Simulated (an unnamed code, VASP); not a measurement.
**Cross-check of HfO2 between VASP and the unnamed code**

One calculation is typed for both programs; each brings its own data sets. How far apart do they land? The cell is taken from a series of runs on this material, whose earlier steps may have relaxed, scaled, displaced or heated it; both programs get it as it stands.

Program: the unnamed code. Level of theory: plane waves, with VASP 6.6.1 beside it; HSE06. Results are calculated unless marked as measured.

## 1. Set-up

The structure is cubic, space group Fm-3m (No. 225). The conventional cell has a = 5.010 Å, b = 5.010 Å, c = 5.010 Å, α = 90.00°, β = 90.00°, γ = 90.00°. Hf has 8 O at 2.17 Å nearest. O has 4 Hf at 2.17 Å nearest. Farther neighbours and most contacts between anions are not listed.

## 2. The unnamed code: single point, HSE06

The unnamed code runs on its PAW soft_1 files.

With cell and atoms fixed, the geometry can't cause a difference; cores, projectors, grids and the points listed under the comparison can.

Input file input.yaml:

```yaml
crystal:
  lattice:
    - [0.0, 2.5051885124, 2.5051885124]
    - [2.5051885124, 0.0, 2.5051885124]
    - [2.5051885124, 2.5051885124, 0.0]
  atoms:
    - { symbol: Hf, position: [0.0, 0.0, 0.0] }
    - { symbol: O, position: [0.25, 0.25, 0.25] }
    - { symbol: O, position: [0.75, 0.75, 0.75] }
kpoints:
  mp_grid: { grid: [6, 6, 6] }
scf:
  occupations: { method: fermi_dirac, width: 0.02 }
hamiltonian:
  xc: hse06
  pseudopotentials: { kind: paw, paw: { folder: soft_1 } }
basis:
  ecutwfc: 600
output:
  forces: true
  stress: true
```

Run with:

```bash
> dft run input.yaml --threads 8 --pin off --max-ram 18432MiB --backend cpu --events-out ev --progress --plain --runs-dir out
```

Numbers of over 12 decimals in the logs are rounded to 6 here.

The program printed:

```text
Warning: output.stress: scf.convergence.dr2_threshold = 1e-7 eV (the SCF's general default) is looser than the 3e-10 eV advised for a printed stress (1e-10 eV for each atom of the cell: 3). What an SCF threshold leaves in a stress goes as its square root, and in the free energy as the threshold itself, and one threshold admits the most on a small cell: [figures from the program's tests cut] Set scf.convergence.dr2_threshold to 3e-10 eV or tighter. The threshold is an SCF's pass mark: one that does not reach it within its budget of iterations ends unconverged, or closes short of it on a stop that the run arms, and scf.convergence.dr2_threshold's page says what that costs each kind of run
Warning: output.stress: scf.exx.energy_threshold = 1e-6 eV is looser than the 3e-8 eV advised for a stress under a hybrid functional (1e-8 eV for each atom of the cell: 3). Every SCF of the exchange loop can meet its threshold on dr2 while the loop round them stops early: no threshold on dr2 bounds what that leaves in the stress. Set scf.exx.energy_threshold to 3e-8 eV or tighter. The threshold is the loop's pass mark: a loop that does not reach it within its budget of cycles ends unconverged, and scf.exx.energy_threshold's page has the law
Engine: dft, aarch64-unknown-linux-gnu
Pseudopotentials: kind: paw
Pseudopotential: Hf, paw, valence charge 26, recommended cutoff 420 eV (normal), soft_1/Hf.paw
Pseudopotential: O, paw, valence charge 6, recommended cutoff 420 eV (normal), soft_1/O.paw
Functional definition: HSE06
  parameter a = 0.25
  parameter omega = 0.11/bohr
  exchange = pbe_x - a*pbe_x_sr(omega) + a*exact_x_sr(omega)
  correlation = pbe_c
Crystal: 3 atoms, lattice volume = 31.445 Å³
Basis set: ecut = 600 eV, 1067 PW (Γ), exchange–correlation on 60×60×60 points (8 copies of the dense FFT grid, shifted against one another)
Bands: 23, of which v1, the nominal top of the filled ones, is band 19 counted from 1 (18 counted from 0)
Symmetry: 48 space group operations
Space group: Fm-3m (ITA 225), of the structure as read, at distance tolerance 3.2e-5 Å
k-points: 16 of 216
Non-local potential: Hf, projectors of the file, l = 0: 3, l = 1: 2, l = 2: 2, l = 3: 3
Non-local potential: O, projectors of the file, l = 0: 2, l = 1: 2, l = 2: 1
PAW form: soft (Blöchl's): semilocal exchange-correlation on the pseudo side does not see the compensation charge
PAW frozen core: Hf, regenerated for the run's functional, and the local potential with it (the file was generated under x = pbe(κ = 0.804, μ = 0.219515), c = pbe(β = 0.066725))
PAW frozen core: O, regenerated for the run's functional, and the local potential with it (the file was generated under x = pbe(κ = 0.804, μ = 0.219515), c = pbe(β = 0.066725))
PAW one-centre angular grid: Hf, 590 points (default); XC on 64 Gauss nodes
PAW one-centre angular grid: O, 110 points (default); XC on 96 Gauss nodes
Initial density: superposition of atomic densities (chi_scale 0.1, normalization cell, long waves kept (reshape's long-wave potential 0.00 eV rms))
Initial wavefunctions: pseudopotential atomic-orbital guess
Functional: x = pbe(κ = 0.804, μ = 0.219515), c = pbe(β = 0.066725), warm-up for x = pbe(κ = 0.804, μ = 0.219515) + 0.25 (exact − pbe) at short range (hse, ω = 0.207870 Å⁻¹), c = pbe(β = 0.066725); HSE06 as pw.x's `hse` composes it (authors' and Libxc's form: `xc: wpbeh`)
SCF iter   1: F=—  HF=-16862.632603 eV  |F-HF|=—  |Δ(HF+E_count)|=         —  Δρ=8.53e-2  dr2=1.72e0  ethr=1.00e-1  ⟨swp⟩=4.4  Hψ=952  notcnv=0
preconditioner: auto → none  [insulator: Δε(μ)=3.424 eV  Ē_g=19.535 eV  σ=0.020 eV  W_gap=1.00  n_scr=14 (ndim 8)  ℏωp=39.7 eV  f_vac=0.000  D(μ)=0.00/eV (n_scr^D=0)]
SCF iter   2: F=—  HF=-16862.188112 eV  |F-HF|=—  |Δ(HF+E_count)|=   4.44e-1  Δρ=3.14e-2  dr2=1.73e-1  ethr=4.53e-3  ⟨swp⟩=4.1  Hψ=977  notcnv=0  defer=2
iter 3 solved again at ethr=3.68e-5 eV; its pass at ethr=4.54e-4 eV (dr2=1.40e-2 eV) is discarded
SCF iter   3: F=—  HF=-16862.199407 eV  |F-HF|=—  |Δ(HF+E_count)|=   1.13e-2  Δρ=1.01e-2  dr2=1.35e-2  ethr=3.68e-5  ⟨swp⟩=3.4  Hψ=1745  notcnv=0  defer=4
SCF iter   4: F=—  HF=-16862.198701 eV  |F-HF|=—  |Δ(HF+E_count)|=   7.07e-4  Δρ=4.90e-3  dr2=3.91e-3  ethr=3.55e-5  ⟨swp⟩=4.4  Hψ=1233  notcnv=1  defer=1
SCF iter   5: F=—  HF=-16862.204576 eV  |F-HF|=—  |Δ(HF+E_count)|=   5.88e-3  Δρ=6.99e-3  dr2=1.33e-2  ethr=1.03e-5  ⟨swp⟩=5.1  Hψ=1224  notcnv=0  defer=1
SCF iter   6: F=-16862.200723 eV  HF=-16862.200984 eV  |F-HF|=2.60e-4  |Δ(HF+E_count)|=   3.59e-3  Δρ=8.94e-4  dr2=2.10e-4  ethr=1.03e-5  ⟨swp⟩=4.9  Hψ=1021  notcnv=0
SCF 1 stopped early in 6 iterations: F = -16862.200723 eV  dr2 = 2.10e-4
  greatest PAW one-centre occupation: 0.999 electrons in one spin orbital (limit 2), on the Hf atom at site 0 (counted from 0), in its partial waves of l = 3
Initial density: handed on by an earlier stage of this run
Initial wavefunctions: those handed on with the density
Functional: x = pbe(κ = 0.804, μ = 0.219515) + 0.25 (exact − pbe) at short range (hse, ω = 0.207870 Å⁻¹), c = pbe(β = 0.066725); HSE06 as pw.x's `hse` composes it (authors' and Libxc's form: `xc: wpbeh`)
[...]
SCF iter   3: F=—  HF=-16862.402687 eV  |F-HF|=—  |Δ(HF+E_count)|=   3.59e-3  Δρ=3.36e-3  dr2=5.00e-3  ethr=5.51e-6  ⟨swp⟩=4.9  Hψ=1083  notcnv=0
[...]
SCF iter   5: F=—  HF=-16862.419693 eV  |F-HF|=—  |Δ(HF+E_count)|=   7.12e-4  Δρ=2.68e-4  dr2=2.27e-5  ethr=3.77e-6  ⟨swp⟩=4.0  Hψ=991  notcnv=0
SCF iter   6: F=-16862.419917 eV  HF=-16862.419928 eV  |F-HF|=1.08e-5  |Δ(HF+E_count)|=   2.36e-4  Δρ=2.85e-4  dr2=1.16e-5  ethr=2.19e-8  ⟨swp⟩=5.1  Hψ=1255  notcnv=0
SCF 2 stopped early in 6 iterations: F = -16862.419917 eV  dr2 = 1.16e-5
  greatest PAW one-centre occupation: 1.002 electrons in one spin orbital (limit 2), on the Hf atom at site 0 (counted from 0), in its partial waves of l = 0
hybrid outer 1: dexx = +1.939e-2 eV, tail = 6.62e-4 eV
Exchange kernel: α = 0.2500, screened, ω = 0.2079 Å⁻¹, Wigner–Seitz truncation, v(0) = 1045.4640 eV·Å³, q-mesh 6×6×6, nearest image of the exchange supercell L = 21.26 Å, pair-density grid 18×18×18, without the augmentation charges, whose exchange is taken in its separable form by FFT convolution over the k-point mesh (sized by the pseudopotential files, 24×24×24 at the most), smooth part of the exact exchange by density-matrix convolution
Frozen-core exchange: fock
SCF iter   1: F=—  HF=-16862.419203 eV  |F-HF|=—  |Δ(HF+E_count)|=         —  Δρ=1.73e-4  dr2=5.34e-6  ethr=8.71e-6  ⟨swp⟩=2.0  Hψ=736  notcnv=0
preconditioner: auto → none  [insulator: Δε(μ)=5.492 eV  Ē_g=21.737 eV  σ=0.020 eV  W_gap=1.00  n_scr=14 (ndim 8)  ℏωp=39.7 eV  f_vac=0.069  D(μ)=0.00/eV (n_scr^D=0)]
SCF iter   2: F=—  HF=-16862.419213 eV  |F-HF|=—  |Δ(HF+E_count)|=   9.51e-6  Δρ=5.64e-5  dr2=4.22e-7  ethr=1.37e-8  ⟨swp⟩=4.1  Hψ=1180  notcnv=0
SCF iter   3: F=—  HF=-16862.419215 eV  |F-HF|=—  |Δ(HF+E_count)|=   2.20e-6  Δρ=2.65e-5  dr2=9.66e-8  ethr=5.71e-10  ⟨swp⟩=4.0  Hψ=1199  notcnv=0
SCF iter   4: F=—  HF=-16862.419215 eV  |F-HF|=—  |Δ(HF+E_count)|=   6.65e-9  Δρ=1.14e-5  dr2=3.15e-8  ethr=2.25e-10  ⟨swp⟩=3.0  Hψ=801  notcnv=0
SCF iter   5: F=—  HF=-16862.419215 eV  |F-HF|=—  |Δ(HF+E_count)|=   7.88e-9  Δρ=7.09e-6  dr2=9.42e-9  ethr=5.32e-11  ⟨swp⟩=2.9  Hψ=721  notcnv=0
SCF iter   6: F=-16862.419215 eV  HF=-16862.419215 eV  |F-HF|=9.82e-11  |Δ(HF+E_count)|=   4.68e-9  Δρ=8.96e-7  dr2=3.36e-9  ethr=1.51e-11  ⟨swp⟩=4.0  Hψ=1040  notcnv=0
SCF 3 converged in 6 iterations: F = -16862.419215 eV  dr2 = 3.36e-9
  Residual-converged pass: ⟨swp⟩=2.6  Hψ=570  notcnv=0  max |occ|·‖R‖ = 2.0e-6 eV (tolerance 2.4e-6 eV)  dr2=3.37e-9  dr2_onsite=1.87e-10  max |Δocc| = 0.0e0
hybrid outer 2: dexx = +2.080e-6 eV, tail = 2.05e-7 eV, Δε = 8.19e-3 eV (about 3.74e-4 eV left of the loop's levels)
Exchange kernel: α = 0.2500, screened, ω = 0.2079 Å⁻¹, Wigner–Seitz truncation, v(0) = 1045.4640 eV·Å³, q-mesh 6×6×6, nearest image of the exchange supercell L = 21.26 Å, pair-density grid 18×18×18, without the augmentation charges, whose exchange is taken in its separable form by FFT convolution over the k-point mesh (sized by the pseudopotential files, 24×24×24 at the most), smooth part of the exact exchange by density-matrix convolution
Frozen-core exchange: fock
SCF iter   1: F=—  HF=-16862.419215 eV  |F-HF|=—  |Δ(HF+E_count)|=         —  Δρ=3.48e-6  dr2=8.46e-10  ethr=2.69e-9  ⟨swp⟩=4.0  Hψ=784  notcnv=0
preconditioner: auto → none  [insulator: Δε(μ)=5.494 eV  Ē_g=21.738 eV  σ=0.020 eV  W_gap=1.00  n_scr=14 (ndim 8)  ℏωp=39.7 eV  f_vac=0.069  D(μ)=0.00/eV (n_scr^D=0)]
SCF iter   2: F=-16862.419215 eV  HF=-16862.419215 eV  |F-HF|=9.09e-10  |Δ(HF+E_count)|=  7.28e-10  Δρ=2.31e-6  dr2=6.59e-10  ethr=2.11e-12  ⟨swp⟩=4.4  Hψ=1255  notcnv=0
SCF 4 converged in 2 iterations: F = -16862.419215 eV  dr2 = 6.59e-10
  Residual-converged pass: ⟨swp⟩=1.7  Hψ=392  notcnv=0  max |occ|·‖R‖ = 2.3e-6 eV (tolerance 2.4e-6 eV)  dr2=6.59e-10  dr2_onsite=2.79e-9  max |Δocc| = 0.0e0
hybrid outer 3: dexx = +5.708e-10 eV, tail = 6.99e-9 eV, Δε = 1.26e-4 eV (about 7.03e-5 eV left of the loop's levels), ΔF = 1.16e-18 eV/Å (tail 4.73e-4)
hybrid SCF converged: 3 outer / 14 inner (+6 warm-up), last move |dexx| = 5.71e-10 eV, tail = 6.99e-9 eV
Stability not checked: this state was not tested for a lower state beside it, because the functional holds exact exchange (a hybrid, or Hartree-Fock), whose exchange loop this test does not read (fock_operator; see scf.lower_state_search)
Free energy (F): -16862.419215 eV
Frozen-core exchange: fock
Harris-Foulkes:  -16862.419215 eV  (|F-HF|=9.09e-10)
Internal energy: -16862.419215 eV  (E = F + TS)
E sigma→0 (E₀):  -16862.419215 eV
Fermi energy:    17.205695 eV
--- Per-component energies (eV) ---
  E_band       = -64.820105
  E_kinetic    = 744.480237
  E_local      = -6861.290717  (includes V_loc(G=0)·N_el)
  E_nonlocal   = 152.745211
  E_hartree    = 3284.948898
  E_xc         = -325.997905
  E_vxc        = -347.107037  (∫ρ·V_xc dr)
  E_exx        = -154.934367  (= α·E_x^exact, valence–valence)
  E_paw        = -7943.548481  (= ΣΔE_a)
  E_vpaw       = -13.676204  (= ΣTr[D̂ρ^β])
  E_aug_tail   = 0.000450  (compensation charges beyond the density's cutoff)
  E_ewald      = -5759.921454
  E_core_change = 1.098913  (= ΣΔE_core)
  E_smearing   = -0.000000  (= −TS)
  E_closure    = -0.000000  (closes the sum)
  Σ components = -16862.419215   (vs F -16862.419215, Δ=0.00e0)
--- Forces (eV/Å), atoms counted from 1 ---
  atom   1  Hf     0.00000000     0.00000000     0.00000000
  atom   2  O      0.00000000     0.00000000    -0.00000000
  atom   3  O     -0.00000000     0.00000000    -0.00000000
  max |Σ_I F_I| component: 5.78e-19 eV/Å
--- Stress (GPa, compression-positive) ---
        7.925488      -0.000000       0.000000
       -0.000000       7.925488      -0.000000
        0.000000       0.000000       7.925488
  P = ⅓ Tr σ = 7.9255 GPa (79.255 kbar)
--- Band table (eV; the first three rows and the last of 16) ---
  k-point 0: bands = [... 15 lower, 8.4161, 13.7670, 13.7670, 13.7670, 20.1076]
  k-point 1: bands = [... 15 lower, 9.2494, 12.9812, 13.2863, 13.2863, 20.6003]
  k-point 2: bands = [... 15 lower, 10.7733, 11.6731, 12.6088, 12.6088, 21.0231]
  k-point 15: bands = [... 15 lower, 11.0647, 12.1214, 12.8357, 14.2836, 20.6983]
  guard bands above this table: 3 of the run's 23 bands. The solve was not asked for them (output.publish_guard_bands: true or output.eigenvalues: true publishes all)
```

Together with a second run for the bands (not shown), it took 2.8 min on 8 threads of Arm Neoverse V2, shared host.

The run ends at a pressure of 7.93 GPa.

(Part 1 of 2 ends here.)

[Lines on the potential files, build, host, timing and source positions are cut from VASP's logs without a mark.]

[Logs are printed without paths, hosts, clocks, repeated set-up lines and the standing remarks that a program may print on its own settings, such as how far it seeks lower states.]

[Hosts, paths, dates, database ids (printed as entryN), source tags and the programs' standing remarks are cut or masked in the printed files.]

[VASP runs that did not converge can be left out without a line of their own.]
